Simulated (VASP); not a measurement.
# YNb5 (P6/mmm) in VASP: single point with r2SCAN

Aim: the single point of YNb5 with r2SCAN.

Program: VASP 6.6.1. These are calculated values, not measurements. Logs are shortened: lines on timing, memory, paths and dates and some standing lists are left out, and cuts for length are marked.

## (1) The crystal as given

Symmetry: P6/mmm, No. 191, hexagonal system. The conventional cell has a = 5.311 Å, b = 5.311 Å, c = 4.331 Å, α = 90.00°, β = 90.00°, γ = 120.00°. Around Nb (site symmetry mmm) lie 8 Nb at 2.65 to 2.66 Å. Around Nb (site symmetry -6m2) lie 6 Nb at 2.65 Å. Y (site symmetry 6/mmm) is surrounded by 18 Nb at 3.07 to 3.43 Å.

The cell was built by a generator and needn't be a form met in nature.

## (2) Single point, r2SCAN

POSCAR reads:

```
YNb5
1.0
    2.6554613000      4.5993901100      0.0000000000
   -2.6554613000      4.5993901100      0.0000000000
    0.0000000000      0.0000000000      4.3314498400
Nb Y
5 1
Direct
    0.5000000000      0.5000000000      0.5000000000
    0.5000000000      0.0000000000      0.5000000000
    0.0000000000      0.5000000000      0.5000000000
    0.3333000000      0.3334000000      0.0000000000
    0.6666000000      0.6667000000      0.0000000000
    0.0000000000      0.0000000000      0.0000000000
```

INCAR.step1 reads:

```
  PREC = Accurate
  ENCUT = 520
  ISMEAR = -1
  SIGMA = 0.1
  LREAL = False
  LASPH = True
  NELM = 100
  NBANDS = 47
  GGA = PE
  ALGO = Normal
  EDIFF = 1E-4
  LWAVE = True
  LCHARG = False
```

INCAR.step2 reads:

```
  PREC = Accurate
  ENCUT = 520
  EDIFF = 1E-7
  ISMEAR = -1
  SIGMA = 0.1
  LREAL = False
  LASPH = True
  NELM = 100
  ALGO = Normal
  ISIF = 2
  LWAVE = False
  LCHARG = False
  METAGGA = R2SCAN
  LMIXTAU = True
  NBANDS = 47
  ISTART = 1
```

KPOINTS reads:

```
regular mesh
0
Gamma
  7 7 8
```

Potentials or basis: VASP PAW PBE potentials, release 64 (Nb_sv, Y_sv).

Started as:

```
> cat potpaw_PBE.64/Nb_sv/POTCAR potpaw_PBE.64/Y_sv/POTCAR > POTCAR
> cp INCAR.step1 INCAR
> mpirun -np 1 vasp_std > vasp.out
> cp INCAR.step2 INCAR
> mpirun -np 1 vasp_std > vasp.out
```

OUTCAR:

```text
PREC = Accurate
   ENCUT = 520
   EDIFF = 1E-7
   ISMEAR = -1
   LREAL = False
   LASPH = True
   NELM = 100
   ISIF = 2
   METAGGA = R2SCAN
   ISTART = 1

 ion  position               nearest neighbor table
   1  0.500  0.500  0.500-   4 2.65   5 2.65   4 2.65   5 2.65   2 2.66   3 2.66   2 2.66   3 2.66
                             6 3.43   6 3.43   6 3.43   6 3.43
   2  0.500  0.000  0.500-   5 2.65   5 2.65   4 2.65   4 2.65   1 2.66   1 2.66   3 2.66   3 2.66
                             6 3.43   6 3.43   6 3.43   6 3.43
   3  0.000  0.500  0.500-   4 2.65   4 2.65   5 2.65   5 2.65   1 2.66   1 2.66   2 2.66   2 2.66
                             6 3.43   6 3.43   6 3.43   6 3.43
   4  0.333  0.333  0.000-   1 2.65   1 2.65   3 2.65   3 2.65   2 2.65   2 2.65   6 3.07   6 3.07
                             6 3.07
   5  0.667  0.667  0.000-   1 2.65   1 2.65   2 2.65   2 2.65   3 2.65   3 2.65   6 3.07   6 3.07
                             6 3.07
   6  0.000  0.000  0.000-   5 3.07   4 3.07   5 3.07   4 3.07   5 3.07   4 3.07   2 3.43   3 3.43
                             3 3.43   2 3.43   3 3.43   2 3.43   3 3.43   2 3.43   1 3.43   1 3.43

  LATTYP: Found a hexagonal cell.
 ALAT       =     5.3109193272
 C/A-ratio  =     0.8155743993

  Lattice vectors:

 A1 = (   2.6554613000,  -4.5993901100,   0.0000000000)
 A2 = (   2.6554613000,   4.5993901100,   0.0000000000)
 A3 = (   0.0000000000,   0.0000000000,   4.3314498400)

Analysis of symmetry for initial positions (statically):
=====================================================================
 Subroutine PRICEL returns:
 Original cell was already a primitive cell.

 Routine SETGRP: Setting up the symmetry group for a
 hexagonal supercell.

 Subroutine GETGRP returns: Found  4 space group operations
 (whereof  4 operations were pure point group operations)
 out of a pool of 24 trial point group operations.

The static configuration has the point symmetry C_2v.

Analysis of symmetry for dynamics (positions and initial velocities):
=====================================================================
 Subroutine PRICEL returns:
 Original cell was already a primitive cell.

 Routine SETGRP: Setting up the symmetry group for a
 hexagonal supercell.

 Subroutine GETGRP returns: Found  4 space group operations
 (whereof  4 operations were pure point group operations)
 out of a pool of 24 trial point group operations.

The dynamic configuration has the point symmetry C_2v.

 Subroutine INISYM returns: Found  4 space group operations
 (whereof  4 operations are pure point group operations),
 and found     1 'primitive' translations

----------------------------------------------------------------------------------------

                                     Primitive cell

  volume of cell :     105.8043

  direct lattice vectors                    reciprocal lattice vectors
     2.655461300  4.599390110  0.000000000     0.188291202  0.108710065  0.000000000
    -2.655461300  4.599390110  0.000000000    -0.188291202  0.108710065  0.000000000
     0.000000000  0.000000000  4.331449840     0.000000000  0.000000000  0.230869579

  length of vectors
     5.310919327  5.310919327  4.331449840     0.217419997  0.217419997  0.230869579

  position of ions in fractional coordinates (direct lattice)
     0.500000000  0.500000000  0.500000000
     0.500000000  1.000000000  0.500000000
     1.000000000  0.500000000  0.500000000
     0.333300000  0.333400000  0.000000000
     0.666600000  0.666700000  0.000000000
     0.000000000  0.000000000  0.000000000

  ion indices of the primitive-cell ions
   primitive index   ion index
                 1           1
                 2           2
                 3           3
                 4           4
                 5           5
                 6           6

----------------------------------------------------------------------------------------

 KPOINTS: regular mesh

Automatic generation of k-mesh.
 Grid dimensions read from file:
 generate k-points for:    7    7    8

 Generating k-lattice:

  Cartesian coordinates                     Fractional coordinates (reciprocal lattice)
     0.026898743  0.015530009  0.000000000     0.142857143 -0.000000000  0.000000000
    -0.026898743  0.015530009  0.000000000    -0.000000000  0.142857143  0.000000000
     0.000000000  0.000000000  0.028858697     0.000000000  0.000000000  0.125000000

  Length of vectors
     0.031060000  0.031060000  0.028858697

  Shift w.r.t. Gamma in fractional coordinates (k-lattice)
     0.000000000  0.000000000  0.000000000

 Subroutine IBZKPT returns following result:
 ===========================================

 Found     80 irreducible k-points:

 Following reciprocal coordinates:
            Coordinates               Weight
  0.000000  0.000000  0.000000      1.000000
  0.142857  0.000000  0.000000      4.000000
  0.142857  0.142857  0.000000      2.000000
  0.285714  0.000000  0.000000      4.000000
  0.285714  0.285714  0.000000      2.000000
  0.428571 -0.000000  0.000000      4.000000
[... 16 lines left out ...]
  0.428571  0.428571  0.125000      4.000000
  0.285714  0.142857  0.125000      8.000000
 [... further k-points ...]
   k-points           NKPTS =     80   k-points in BZ     NKDIM =     80   number of bands    NBANDS=     47
   number of dos      NEDOS =    301   number of ions     NIONS =      6
   total plane-waves  NPLWV =  51200
   dimension x,y,z NGX =    40 NGY =   40 NGZ =   32
   dimension x,y,z NGXF=    80 NGYF=   80 NGZF=   64
   ions per type =               5   1
   NGX,Y,Z   is equivalent  to a cutoff of  12.52, 12.52, 12.28 a.u.
   NGXF,Y,Z  is equivalent  to a cutoff of  25.04, 25.04, 24.56 a.u.
 SYSTEM =  unknown system
   PREC   = accura    normal or accurate (medium, high low for compatibility)
   ISTART =      1    job   : 0-new  1-cont  2-samecut
   ICHARG =      0    charge: 1-file 2-atom 10-const
   ISPIN  =      1    spin polarized calculation?
   LNONCOLLINEAR =      F non collinear calculations
   LSORBIT =      F    spin-orbit coupling
   LASPH  =      T    aspherical Exc in radial PAW
   ENCUT  =  520.0 eV  38.22 Ry    6.18 a.u.   9.87  9.87  8.05*2*pi/ulx,y,z
   NELM   =    100;   NELMIN=  2; NELMDL=  0     # of ELM steps
   EDIFF  = 0.1E-06   stopping-criterion for ELM
   LREAL  =      F    real-space projection
   EDIFFG = 0.1E-05   stopping-criterion for IOM
   NSW    =      0    number of steps for IOM
   IBRION =     -1    ionic relax: 0-MD 1-quasi-New 2-CG
   NFREE  =      0    steps in history (QN), initial steepest desc. (CG)
   ISIF   =      2    stress and relaxation
   ISYM   =      2    0-nonsym 1-usesym 2-fastsym
   POTIM  = 0.5000    time-step for ionic-motion
   TEBEG  =    0.0;   TEEND  =   0.0 temperature during run
   PSTRESS=    0.0 pullay stress
   NELECT =      76.0000    total number of electrons
   NUPDOWN=      -1.0000    fix difference up-down
   EMIN   =  10.00;   EMAX   =-10.00  energy-range for DOS
   EFERMI =   0.00;   METHOD = LEGACY
   ISMEAR =    -1;   SIGMA  =   0.10  broadening in eV -4-tet -1-fermi 0-gaus
   EFERMI_NEDOS =   21; number of points for ismear=-14 and -15
   IALGO  =     38    algorithm
   IMIX   =      4    mixing-type and parameters
     AMIX     =   0.40;   BMIX     =  1.00
     AMIX_MAG =   1.60;   BMIX_MAG =  1.00
  volume/ion in A,a.u.               =      17.63       119.00
  Fermi-wavevector in a.u.,A,eV,Ry     =   1.466149  2.770620 29.246998  2.149594
  Thomas-Fermi vector in A             =   2.581921
   LORBIT       =      0    0 simple, 1 ext, 2 COOP (PROOUT), +10 PAW based schemes
   METAGGA = R2SCAN    functional components
   LHFCALC =     F    Hartree Fock is set to
   AEXX    =    0.0000 exact exchange contribution
   IVDW    =     0    specifies the selected vdW correction
   LEPSILON=     F    determine dielectric tensor
   LRPA    =     F    only Hartree local field effects (RPA)
 non-spin polarized calculation
  energy-cutoff  :      520.00
  volume of cell :      105.80
 maximum number of plane-waves:      2862
   NGX = 19   NGY = 19   NGZ = 17

 number of electron      75.9999996 magnetization

 Free energy of the ion-electron system (eV)
  ---------------------------------------------------
  ext. energy  EPLUGINS =         0.00000000
  ---------------------------------------------------
  free energy    TOTEN  =      -140.83739928 eV

  energy without entropy =     -140.62050566  energy(sigma->0) =     -140.72895247

 E-fermi :  10.7591     XC(G=0): -13.4644

 val. band max:       10.7515332400   @ k =   0.1429   0.1429   0.5000
 cond. band min:      10.7671090076   @ k =   0.0000   0.0000   0.0000
 fundamental gap:      0.0155757676
 Fermi energy:        10.7590934980

 k-point     1 :       0.0000    0.0000    0.0000
  band No.  band energies     occupation
      1     -45.4867      2.00000
      2     -44.9140      2.00000
      3     -44.8822      2.00000
      4     -44.8821      2.00000
      5     -44.7811      2.00000
      6     -32.2208      2.00000
[... 39 lines left out ...]
     46      14.7647      0.00000
     47      14.7653      0.00000

 k-point     2 :       0.1429    0.0000    0.0000
  band No.  band energies     occupation
      1     -45.4680      2.00000
      2     -44.9792      2.00000
      3     -44.8822      2.00000
      4     -44.8383      2.00000
      5     -44.7798      2.00000
      6     -32.2214      2.00000
[... 39 lines left out ...]
     46      14.2554      0.00000
     47      14.4283      0.00000

 k-point     3 :       0.1429    0.1429    0.0000
  band No.  band energies     occupation
      1     -45.4680      2.00000
      2     -44.9792      2.00000
      3     -44.8824      2.00000
      4     -44.8382      2.00000
      5     -44.7798      2.00000
      6     -32.2214      2.00000
[... 1039 lines left out ...]
     46      14.0720      0.00000
     47      14.2884      0.00000

 k-point    24 :       0.2857    0.1429    0.1250
  band No.  band energies     occupation
      1     -45.4124      2.00000
      2     -45.0377      2.00000
      3     -44.8823      2.00000
      4     -44.8193      2.00000
      5     -44.8003      2.00000
      6     -32.2221      2.00000
[... 39 lines left out ...]
     46      13.9839      0.00000
     47      14.3379      0.00000

 [... further k-points ...]

------------------------ aborting loop because EDIFF is reached ----------------------------------------

  FORCE on cell =-STRESS in cart. coord.  units (eV):
  Direction    XX          YY          ZZ          XY          YZ          ZX
  --------------------------------------------------------------------------------------
  -------------------------------------------------------------------------------------
  Total       24.7523047     24.7551753     18.2318427      0.0000000      0.0000000      0.0000000
  in kB      374.8199648    374.8634340    276.0817118      0.0000000      0.0000000      0.0000000
  external PRESSURE =     341.9217035 kB  Pullay stress =       0.0000000 kB

 VOLUME and BASIS-vectors are now :
 -----------------------------------------------------------------------------
  energy-cutoff  :      520.00
  volume of cell :      105.80
      direct lattice vectors                 reciprocal lattice vectors
     2.655461300  4.599390110  0.000000000     0.188291202  0.108710065  0.000000000
    -2.655461300  4.599390110  0.000000000    -0.188291202  0.108710065  0.000000000
     0.000000000  0.000000000  4.331449840     0.000000000  0.000000000  0.230869579

 POSITION                                       TOTAL-FORCE (eV/Angst)
 -----------------------------------------------------------------------------------
      0.00000      4.59939      2.16572         0.000907      0.000000      0.000000
      1.32773      2.29970      2.16572        -0.000934      0.001064      0.000000
     -1.32773      2.29970      2.16572        -0.000934     -0.001064      0.000000
     -0.00027      3.06641      0.00000         0.001469     -0.002232      0.000000
     -0.00027      6.13237      0.00000         0.001469      0.002232      0.000000
      0.00000      0.00000      0.00000        -0.001977      0.000000      0.000000
 -----------------------------------------------------------------------------------
    total drift:                               -0.000003      0.000000     -0.000000

  FREE ENERGIE OF THE ION-ELECTRON SYSTEM (eV)
  ---------------------------------------------------
  free  energy   TOTEN  =      -140.8373992803 eV

  energy  without entropy=     -140.6205056612  energy(sigma->0) =     -140.72895247
```

It took 21 min on 1 thread of Intel Xeon Platinum 8488C (Sapphire Rapids), shared host; peak memory 0.47 GiB.

Results:

- Free energy: -140.8374 eV
- Pressure: 34.2 GPa
- Band gap on the k mesh: none (metal or under the smearing width)

Forces on the atoms (eV/Å):
```
Nb   0.001  0.000  0.000
Nb  -0.001  0.001  0.000
Nb  -0.001 -0.001  0.000
Nb   0.001 -0.002  0.000
Nb   0.001  0.002  0.000
Y   -0.002  0.000  0.000
```

Caveat: the pressure on the cell as given is tens of GPa; the PAW data sets were made with another functional, which shifts forces and pressure a little.
